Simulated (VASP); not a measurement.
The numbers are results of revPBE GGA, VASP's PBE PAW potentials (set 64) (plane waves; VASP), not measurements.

VASP input:

**POSCAR**
```
MoSe2
1
    1.6882103219    -2.9240664945     0.0000000000
    1.6882103219     2.9240664945     0.0000000000
    0.0000000000     0.0000000000    17.0904949735
Mo Se
2 4
Direct
  0.3333330000   0.6666670000   0.2500000000
  0.6666670000   0.3333330000   0.7500000000
  0.3333330000   0.6666670000   0.8487539803
  0.6666670000   0.3333330000   0.3487539803
  0.6666670000   0.3333330000   0.1512460197
  0.3333330000   0.6666670000   0.6512460197
```

**KPOINTS**
```
Automatic mesh
0
gamma
 8 8 2
0 0 0
```

INCAR:
```
SYSTEM  =  MoSe2
PREC  =  Accurate; ENCUT  =  520; LREAL  =  F
LASPH  =  T
EDIFF  =  1E-7; NELM  =  100; ALGO  =  Normal
LMAXMIX  =  4
ISMEAR  =  0; SIGMA  =  0.05
GGA  =  RE
IBRION  =  2; NSW  =  30; ISIF  =  4
EDIFFG  =  -0.01
LWAVE  =  F; LCHARG  =  F
```

POTCAR, in this order: Mo_sv Se (PBE.64 set). Program: vasp_std.

Output

OSZICAR:
```
...
DAV:   5    -0.400721196985E+02   -0.19889E-01   -0.19874E-01  1656   0.170E+00    0.217E+01
DAV:   6    -0.389062783161E+02    0.11658E+01   -0.21686E+01  1379   0.224E+01    0.764E+00
DAV:   7    -0.382823413193E+02    0.62394E+00   -0.13043E+01  1460   0.159E+01    0.617E+00
DAV:   8    -0.379019514328E+02    0.38039E+00   -0.16919E+00  1638   0.655E+00    0.146E+00
DAV:   9    -0.379011923426E+02    0.75909E-03   -0.17895E-01  1703   0.200E+00    0.932E-01
DAV:  10    -0.378949689403E+02    0.62234E-02   -0.38976E-02  1718   0.105E+00    0.177E-01
DAV:  11    -0.378952873353E+02   -0.31840E-03   -0.21701E-03  1499   0.266E-01    0.598E-02
DAV:  12    -0.378954321717E+02   -0.14484E-03   -0.89166E-04  1487   0.178E-01    0.341E-02
DAV:  13    -0.378954556454E+02   -0.23474E-04   -0.22580E-04  1492   0.818E-02    0.139E-02
DAV:  14    -0.378954663039E+02   -0.10659E-04   -0.48689E-05  1661   0.398E-02    0.539E-03
DAV:  15    -0.378954663658E+02   -0.61896E-07   -0.22182E-06  1468   0.676E-03    0.412E-03
DAV:  16    -0.378954668593E+02   -0.49350E-06   -0.13642E-06  1334   0.752E-03    0.972E-04
DAV:  17    -0.378954668163E+02    0.43004E-07   -0.97163E-08  1053   0.178E-03
   1 F= -.37895467E+02 E0= -.37895467E+02  d E =-.378955E+02
       N       E                     dE             d eps       ncg     rms          rms(c)
DAV:   1    -0.379126646560E+02   -0.17198E-01   -0.14535E+00  1261   0.533E+00    0.879E-01
DAV:   2    -0.379167402223E+02   -0.40756E-02   -0.78383E-02  1457   0.107E+00    0.346E-01
DAV:   3    -0.379163090131E+02    0.43121E-03   -0.50817E-03  1598   0.377E-01    0.272E-01
DAV:   4    -0.379160400182E+02    0.26899E-03   -0.16977E-03  1625   0.200E-01    0.117E-01
DAV:   5    -0.379159926900E+02    0.47328E-04   -0.32514E-04  1673   0.894E-02    0.239E-02
DAV:   6    -0.379159725026E+02    0.20187E-04   -0.58508E-05  1537   0.371E-02    0.107E-02
DAV:   7    -0.379159698585E+02    0.26440E-05   -0.64330E-06  1398   0.108E-02    0.345E-03
DAV:   8    -0.379159692590E+02    0.59956E-06   -0.10070E-06  1314   0.606E-03    0.119E-03
DAV:   9    -0.379159691264E+02    0.13257E-06   -0.67036E-07  1341   0.431E-03    0.378E-04
DAV:  10    -0.379159691297E+02   -0.33460E-08   -0.32678E-08  1013   0.109E-03
   2 F= -.37915969E+02 E0= -.37915969E+02  d E =-.205023E-01
       N       E                     dE             d eps       ncg     rms          rms(c)
DAV:   1    -0.379162933266E+02   -0.32420E-03   -0.36622E-02  1289   0.847E-01    0.138E-01
DAV:   2    -0.379163966956E+02   -0.10337E-03   -0.19845E-03  1443   0.170E-01    0.569E-02
DAV:   3    -0.379163893802E+02    0.73154E-05   -0.14593E-04  1619   0.634E-02    0.442E-02
DAV:   4    -0.379163820407E+02    0.73395E-05   -0.46004E-05  1580   0.330E-02    0.191E-02
DAV:   5    -0.379163825045E+02   -0.46384E-06   -0.65054E-06  1591   0.129E-02    0.353E-03
DAV:   6    -0.379163819306E+02    0.57394E-06   -0.11102E-06  1370   0.524E-03    0.168E-03
DAV:   7    -0.379163820026E+02   -0.71984E-07   -0.16843E-07  1149   0.181E-03
   3 F= -.37916382E+02 E0= -.37916382E+02  d E =-.209152E-01
       N       E                     dE             d eps       ncg     rms          rms(c)
DAV:   1    -0.379670974761E+02   -0.50716E-01   -0.23164E+00  1240   0.941E+00    0.130E+00
DAV:   2    -0.379385134136E+02    0.28584E-01   -0.15133E-01  1386   0.215E+00    0.642E-01
DAV:   3    -0.379315229129E+02    0.69905E-02   -0.22994E-02  1522   0.843E-01    0.253E-01
DAV:   4    -0.379289394750E+02    0.25834E-02   -0.91954E-03  1545   0.451E-01    0.145E-01
DAV:   5    -0.379284622124E+02    0.47726E-03   -0.15242E-03  1562   0.182E-01    0.398E-02
DAV:   6    -0.379283377305E+02    0.12448E-03   -0.30981E-04  1448   0.770E-02    0.169E-02
DAV:   7    -0.379283099878E+02    0.27743E-04   -0.60860E-05  1446   0.425E-02    0.698E-03
DAV:   8    -0.379283074445E+02    0.25433E-05   -0.91083E-06  1469   0.180E-02    0.409E-03
DAV:   9    -0.379283070074E+02    0.43718E-06   -0.27185E-06  1295   0.103E-02    0.114E-03
DAV:  10    -0.379283070134E+02   -0.60809E-08   -0.23233E-07  1266   0.267E-03
   4 F= -.37928307E+02 E0= -.37928307E+02  d E =-.119250E-01
       N       E                     dE             d eps       ncg     rms          rms(c)
DAV:   1    -0.380428197037E+02   -0.11451E+00   -0.63315E+00  1240   0.156E+01    0.218E+00
DAV:   2    -0.379650065042E+02    0.77813E-01   -0.46447E-01  1394   0.361E+00    0.108E+00
DAV:   3    -0.379456350521E+02    0.19371E-01   -0.66879E-02  1536   0.143E+00    0.427E-01
DAV:   4    -0.379382858025E+02    0.73492E-02   -0.25739E-02  1559   0.755E-01    0.253E-01
DAV:   5    -0.379368923965E+02    0.13934E-02   -0.43631E-03  1561   0.308E-01    0.648E-02
DAV:   6    -0.379365701818E+02    0.32221E-03   -0.81967E-04  1446   0.124E-01    0.294E-02
DAV:   7    -0.379364847069E+02    0.85475E-04   -0.20395E-04  1462   0.727E-02    0.130E-02
DAV:   8    -0.379364750928E+02    0.96141E-05   -0.28922E-05  1483   0.332E-02    0.709E-03
DAV:   9    -0.379364723949E+02    0.26980E-05   -0.96223E-06  1392   0.184E-02    0.208E-03
DAV:  10    -0.379364724315E+02   -0.36674E-07   -0.97820E-07  1544   0.490E-03
   5 F= -.37936472E+02 E0= -.37936472E+02  d E =-.200904E-01
       N       E                     dE             d eps       ncg     rms          rms(c)
DAV:   1    -0.379368626777E+02   -0.39028E-03   -0.21849E-02  1261   0.912E-01    0.125E-01
DAV:   2    -0.379365971524E+02    0.26553E-03   -0.14105E-03  1403   0.207E-01    0.618E-02
DAV:   3    -0.379365313274E+02    0.65825E-04   -0.19920E-04  1563   0.800E-02    0.243E-02
DAV:   4    -0.379365082444E+02    0.23083E-04   -0.83730E-05  1555   0.432E-02    0.137E-02
DAV:   5    -0.379365031875E+02    0.50569E-05   -0.13780E-05  1516   0.172E-02    0.375E-03
DAV:   6    -0.379365015908E+02    0.15967E-05   -0.29822E-06  1306   0.715E-03    0.167E-03
DAV:   7    -0.379365010308E+02    0.55993E-06   -0.66766E-07  1388   0.380E-03    0.736E-04
DAV:   8    -0.379365008755E+02    0.15530E-06   -0.95390E-08  1043   0.189E-03    0.361E-04
DAV:   9    -0.379365008378E+02    0.37733E-07   -0.40850E-08   867   0.115E-03
   6 F= -.37936501E+02 E0= -.37936501E+02  d E =-.201188E-01
       N       E                     dE             d eps       ncg     rms          rms(c)
DAV:   1    -0.379366096134E+02   -0.10874E-03   -0.69501E-03  1261   0.515E-01    0.703E-02
DAV:   2    -0.379365252467E+02    0.84367E-04   -0.45558E-04  1381   0.117E-01    0.348E-02
DAV:   3    -0.379365041721E+02    0.21075E-04   -0.61587E-05  1548   0.448E-02    0.137E-02
DAV:   4    -0.379364969919E+02    0.71802E-05   -0.26393E-05  1495   0.242E-02    0.758E-03
DAV:   5    -0.379364955239E+02    0.14680E-05   -0.40327E-06  1353   0.928E-03    0.202E-03
DAV:   6    -0.379364950693E+02    0.45459E-06   -0.90648E-07  1301   0.408E-03    0.982E-04
DAV:   7    -0.379364948813E+02    0.18800E-06   -0.20861E-07  1225   0.216E-03    0.418E-04
DAV:   8    -0.379364948104E+02    0.70921E-07   -0.29951E-08   859   0.103E-03
   7 F= -.37936495E+02 E0= -.37936495E+02  d E =-.201128E-01
       N       E                     dE             d eps       ncg     rms          rms(c)
DAV:   1    -0.379365167318E+02   -0.21850E-04   -0.73147E-03  1268   0.416E-01    0.657E-02
DAV:   2    -0.379365250860E+02   -0.83542E-05   -0.43360E-04  1444   0.838E-02    0.280E-02
DAV:   3    -0.379365192265E+02    0.58595E-05   -0.55940E-05  1619   0.387E-02    0.232E-02
DAV:   4    -0.379365151806E+02    0.40459E-05   -0.13390E-05  1529   0.175E-02    0.108E-02
DAV:   5    -0.379365140282E+02    0.11524E-05   -0.19052E-06  1543   0.665E-03    0.220E-03
DAV:   6    -0.379365138969E+02    0.13134E-06   -0.31018E-07  1146   0.291E-03    0.743E-04
DAV:   7    -0.379365137460E+02    0.15087E-06   -0.91669E-08   975   0.129E-03    0.287E-04
DAV:   8    -0.379365137046E+02    0.41368E-07   -0.29841E-08   823   0.734E-04
   8 F= -.37936514E+02 E0= -.37936514E+02  d E =-.188943E-04
```

OUTCAR:
```
------------------------ aborting loop because EDIFF is reached ----------------------------------------
  FORCE on cell =-STRESS in cart. coord.  units (eV):
  Direction    XX          YY          ZZ          XY          YZ          ZX
  --------------------------------------------------------------------------------------
  Total        0.0806935      0.0806935      0.0052417      0.0000000      0.0000000      0.0000000
  in kB        0.7662151      0.7662153      0.0497715      0.0000000      0.0000000      0.0000000
  external PRESSURE =       0.5274006 kB  Pullay stress =       0.0000000 kB
  volume of cell :      168.73
      direct lattice vectors                 reciprocal lattice vectors
     1.670567059 -2.893507389 -0.000000000     0.299299569 -0.172800665 -0.000000000
     1.670567059  2.893507389  0.000000000     0.299299569  0.172800665  0.000000000
    -0.000000000 -0.000000000 17.453395391    -0.000000000 -0.000000000  0.057295442
  FREE ENERGIE OF THE ION-ELECTRON SYSTEM (eV)
  ---------------------------------------------------
  free  energy   TOTEN  =       -37.9365137046 eV

  energy  without entropy=      -37.9365137046  energy(sigma->0) =      -37.93651370

 reached required accuracy - stopping structural energy minimisation
```
(Selected blocks of OUTCAR.)

**CONTCAR**
```
MoSe2
   1.00000000000000
     1.6705670588805202   -2.8935073890743381   -0.0000000000000000
     1.6705670588805202    2.8935073890743381    0.0000000000000000
    -0.0000000000000000   -0.0000000000000000   17.4533953910960449
  Mo              Se
     2     4
Direct
     0.3333330000000032    0.6666669999999968    0.2500000000000000
     0.6666669999999968    0.3333330000000032    0.7500000000000000
     0.3333330000000032    0.6666669999999968    0.8457923479415225
     0.6666669999999968    0.3333330000000032    0.3457923479415225
     0.6666669999999968    0.3333330000000032    0.1542076520584774
     0.3333330000000032    0.6666669999999968    0.6542076520584775
```

Without a dispersion term in the relaxation, distances and binding between the weakly bound layers, chains or molecules are unreliable, and so is what depends on them.

The compound is MoSe2 in the 2H layered structure. This cell is one point of a volume scan, at 1.03 of the reference volume. Symmetry was kept, so distortions that lower it aren't found.
